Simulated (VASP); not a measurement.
Output of a VASP run:

### OUTCAR
```
 ion  position               nearest neighbor table
   1  0.250  0.750  0.500-   2 3.07   2 3.07   2 3.10   2 3.10
   2  0.000  0.000  0.000-   1 3.07   1 3.07   1 3.10   1 3.10
  LATTYP: Found a body centered orthorhombic cell.
 ALAT       =     3.2277605938
 B/A-ratio  =     1.8360246933
 C/A-ratio  =     1.8543849402
 Subroutine PRICEL returns:
 Original cell was already a primitive cell.
 Subroutine GETGRP returns: Found  8 space group operations
The static configuration has the point symmetry C_2v.
 The point group associated with its full space group is D_2h.
The dynamic configuration has the point symmetry C_2v.
 Subroutine INISYM returns: Found  8 space group operations
 Subroutine IBZKPT returns following result:
 Found    280 irreducible k-points:

 Following reciprocal coordinates:
            Coordinates               Weight
  0.000000  0.000000  0.000000      1.000000
  0.083333  0.000000 -0.000000      4.000000
  0.166667  0.000000 -0.000000      4.000000
  0.250000  0.000000 -0.000000      4.000000
  0.333333  0.000000 -0.000000      4.000000
  0.416667  0.000000 -0.000000      4.000000
  0.500000  0.000000 -0.000000      2.000000
  0.000000  0.083333 -0.000000      4.000000
  0.083333  0.083333 -0.000000      8.000000
  0.166667  0.083333  0.000000      8.000000
  0.250000  0.083333 -0.000000      8.000000
  0.333333  0.083333 -0.000000      8.000000
  0.416667  0.083333 -0.000000      8.000000
  0.500000  0.083333 -0.000000      8.000000
 -0.416667  0.083333  0.000000      8.000000
 -0.333333  0.083333  0.000000      8.000000
 -0.250000  0.083333  0.000000      8.000000
 -0.166667  0.083333  0.000000      8.000000
 -0.083333  0.083333  0.000000      4.000000
  0.000000  0.166667 -0.000000      4.000000
  0.083333  0.166667 -0.000000      8.000000
  0.166667  0.166667 -0.000000      8.000000
  0.250000  0.166667 -0.000000      8.000000
  0.333333  0.166667 -0.000000      8.000000
  0.416667  0.166667 -0.000000      8.000000
  0.500000  0.166667 -0.000000      8.000000
 -0.416667  0.166667  0.000000      8.000000
 -0.333333  0.166667  0.000000      8.000000
 -0.250000  0.166667  0.000000      8.000000
 -0.166667  0.166667  0.000000      4.000000
 -0.083333  0.166667 -0.000000      8.000000
  0.000000  0.250000 -0.000000      4.000000
  0.083333  0.250000 -0.000000      8.000000
  0.166667  0.250000 -0.000000      8.000000
  0.250000  0.250000 -0.000000      8.000000
  0.333333  0.250000 -0.000000      8.000000
  0.416667  0.250000 -0.000000      8.000000
  0.500000  0.250000  0.000000      8.000000
 -0.416667  0.250000  0.000000      8.000000
 -0.333333  0.250000 -0.000000      8.000000
   k-points           NKPTS =    280   k-points in BZ     NKDIM =    280   number of bands    NBANDS=     18
   number of dos      NEDOS =    301   number of ions     NIONS =      2
   total plane-waves  NPLWV =  32768
   dimension x,y,z NGX =    32 NGY =   32 NGZ =   32
   dimension x,y,z NGXF=    64 NGYF=   64 NGZF=   64
   ions per type =               2
   PREC   = accura    normal or accurate (medium, high low for compatibility)
   ISTART =      0    job   : 0-new  1-cont  2-samecut
   ICHARG =      2    charge: 1-file 2-atom 10-const
   ISPIN  =      1    spin polarized calculation?
   LNONCOLLINEAR =      F non collinear calculations
   LSORBIT =      F    spin-orbit coupling
   INIWAV =      1    electr: 0-lowe 1-rand  2-diag
   ENCUT  =  480.0 eV  35.28 Ry    5.94 a.u.   8.06  8.06  8.06*2*pi/ulx,y,z
   NELM   =    100;   NELMIN=  2; NELMDL= -5     # of ELM steps
   EDIFF  = 0.1E-06   stopping-criterion for ELM
   LREAL  =      F    real-space projection
   NLSPLINE    = F    spline interpolate recip. space projectors
   LMAXMIX     =    4 max onsite mixed and CHGCAR
   VOSKOWN=      0    Vosko Wilk Nusair interpolation
   EDIFFG = 0.1E-05   stopping-criterion for IOM
...
```

**OSZICAR**
```
       N       E                     dE             d eps       ncg     rms          rms(c)
DAV:   1     0.196894712904E+03    0.19689E+03   -0.14484E+04 10098   0.227E+03
DAV:   2     0.993266324671E+01   -0.18696E+03   -0.18491E+03 10090   0.433E+02
DAV:   3    -0.709939602113E+01   -0.17032E+02   -0.16883E+02 11614   0.136E+02
DAV:   4    -0.760724668306E+01   -0.50785E+00   -0.50638E+00 11414   0.258E+01
DAV:   5    -0.762695454210E+01   -0.19708E-01   -0.19706E-01 13580   0.465E+00    0.216E+00
DAV:   6    -0.761352268229E+01    0.13432E-01   -0.34041E-02 13080   0.280E+00    0.121E+00
DAV:   7    -0.761095233310E+01    0.25703E-02   -0.20726E-02 13068   0.213E+00    0.161E-01
DAV:   8    -0.761094215254E+01    0.10181E-04   -0.18693E-03 11630   0.640E-01    0.357E-02
DAV:   9    -0.761095145865E+01   -0.93061E-05   -0.56097E-05 13080   0.781E-02    0.135E-02
DAV:  10    -0.761095028682E+01    0.11718E-05   -0.75137E-06 12644   0.396E-02    0.180E-03
DAV:  11    -0.761095034240E+01   -0.55578E-07   -0.28934E-07  8744   0.759E-03
   1 F= -.76109503E+01 E0= -.76107979E+01  d E =-.457246E-03
```

**OUTCAR**
```
------------------------ aborting loop because EDIFF is reached ----------------------------------------
  FORCE on cell =-STRESS in cart. coord.  units (eV):
  Direction    XX          YY          ZZ          XY          YZ          ZX
  --------------------------------------------------------------------------------------
  Total       -0.0737791     -0.2971452     -0.1023523      0.0000000      0.0000000      0.0000000
  in kB       -2.0648646     -8.3162384     -2.8645468      0.0000000      0.0000000      0.0000000
  external PRESSURE =      -4.4152166 kB  Pullay stress =       0.0000000 kB
  volume of cell :       57.25
      direct lattice vectors                 reciprocal lattice vectors
    -2.963124077  2.992755318  1.613880297     0.000000000  0.167070123  0.309812321
     2.963124077 -2.992755318  1.613880297     0.168740825  0.000000000  0.309812321
     2.963124077  2.992755318 -1.613880297     0.168740825  0.167070123  0.000000000
 POSITION                                       TOTAL-FORCE (eV/Angst)
 -----------------------------------------------------------------------------------
      2.96312      0.00000      0.80694         0.000000     -0.000000      0.028032
      0.00000      0.00000      0.00000        -0.000000      0.000000     -0.028032
 -----------------------------------------------------------------------------------
    total drift:                                0.000000     -0.000000     -0.000000
  FREE ENERGIE OF THE ION-ELECTRON SYSTEM (eV)
  ---------------------------------------------------
  free  energy   TOTEN  =        -7.6109503424 eV

  energy  without entropy=       -7.6104930965  energy(sigma->0) =       -7.61079793
```
(Selected blocks of OUTCAR.)

POSCAR:
```
Sn
1
   -2.9631240771     2.9927553178     1.6138802969
    2.9631240771    -2.9927553178     1.6138802969
    2.9631240771     2.9927553178    -1.6138802969
Sn
2
Direct
  0.2500000000   0.7500000000   0.5000000000
  1.0000000000   0.0000000000   1.0000000000
```

Question: Write an INCAR and KPOINTS that could have produced this output.

Answer: This is not unique; one that fits is the input of the run itself, PBE GGA, plane waves, VASP's PBE PAW potentials (set 64).

**KPOINTS**
```
Automatic mesh
0
Gamma
12 12 12
0 0 0
```

### INCAR
```
ALGO = Normal
EDIFF = 1E-7
ENCUT = 480
GGA = PE
ISIF = 2
ISMEAR = 1
LASPH = .True.
LCHARG = .False.
LMAXMIX = 4
LREAL = .False.
LWAVE = .False.
NELM = 100
PREC = Accurate
SIGMA = 0.1
SYSTEM = Sn
```

POTCAR, in this order: Sn_d (PBE.64 set). Program: vasp_std.

The compound is Sn in the beta structure. This cell was strained or had an atom moved on purpose.
